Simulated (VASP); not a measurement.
Method: r2SCAN meta-GGA, VASP's PBE PAW potentials (set 64) (plane waves; VASP).

Input for VASP

**INCAR**
```
SYSTEM  =  ZnSnO3
PREC  =  Accurate; ENCUT  =  520; LREAL  =  .FALSE.
LASPH  =  .TRUE.
EDIFF  =  1E-7; NELM  =  100; ALGO  =  Normal
LMAXMIX  =  4; LMIXTAU  =  .TRUE.
ISMEAR  =  -5
METAGGA  =  R2SCAN
ISIF  =  2
LWAVE  =  .FALSE.; LCHARG  =  .FALSE.; LORBIT  =  11
NEDOS  =  601
LEFG  =  .TRUE.
```

**KPOINTS_OPT**
```
k-points along high-symmetry lines
8
Line-mode
Reciprocal
  0.000000   0.000000   0.000000 ! GAMMA
  0.500000   0.500000   0.500000 ! T

  0.500000   0.500000   0.500000 ! T
  0.762534   0.237466   0.500000 ! H_2

  0.500000  -0.237466   0.237466 ! H_0
  0.500000   0.000000   0.000000 ! L

  0.500000   0.000000   0.000000 ! L
  0.000000   0.000000   0.000000 ! GAMMA

  0.000000   0.000000   0.000000 ! GAMMA
  0.368733  -0.368733   0.000000 ! S_0

  0.631267   0.000000   0.368733 ! S_2
  0.500000   0.000000   0.500000 ! F

  0.500000   0.000000   0.500000 ! F
  0.000000   0.000000   0.000000 ! GAMMA
```

POSCAR:
```
ZnSnO3
1
    2.6566988312     1.5338453928     4.6878480815
   -2.6566986658     1.5338456793     4.6878480815
   -0.0000001654    -3.0676910720     4.6878480815
Zn Sn O
2 2 6
Direct
  0.3650493846   0.3650493846   0.3650493846
  0.6349506154   0.6349506154   0.6349506154
  0.1496036411   0.1496036411   0.1496036411
  0.8503963589   0.8503963589   0.8503963589
  0.0500198101   0.4457950440   0.7593769857
  0.9499801899   0.5542049560   0.2406230143
  0.7593769857   0.0500198101   0.4457950440
  0.2406230143   0.9499801899   0.5542049560
  0.4457950440   0.7593769857   0.0500198101
  0.5542049560   0.2406230143   0.9499801899
```

File KPOINTS:
```
K-points
0
G
  6 6 6
```

POTCAR, in this order: Zn Sn_d O (PBE.64 set). Program: vasp_std.

Unless said otherwise, spin-orbit coupling is left out, though it shifts the bands of the heavy elements here.

Estimate the energy per atom (σ→0), band gap (over mesh and band path).

The energy per atom (σ→0) is -12.039 eV/atom. The band gap (over mesh and band path) is 2.18 eV.

**OSZICAR**
```
...
DAV:  26    -0.120386684406E+03    0.95707E-05   -0.13093E-04  4672   0.238E-01    0.337E-02
DAV:  27    -0.120386690854E+03   -0.64471E-05   -0.26004E-05  5332   0.758E-02    0.380E-02
DAV:  28    -0.120386692815E+03   -0.19614E-05   -0.19859E-05  4704   0.131E-01    0.542E-03
DAV:  29    -0.120386694893E+03   -0.20784E-05   -0.57514E-06  4488   0.167E-02    0.517E-03
DAV:  30    -0.120386694986E+03   -0.92898E-07   -0.31344E-07  4008   0.468E-03
   1 F= -.12038669E+03 E0= -.12038669E+03  d E =0.000000E+00
       N       E                     dE             ncg
       N       E                     dE             ncg
```

The structure comes from a computed database's ZnSnO3 entry (R-3); how it stands against other phases isn't given here. It was relaxed first.
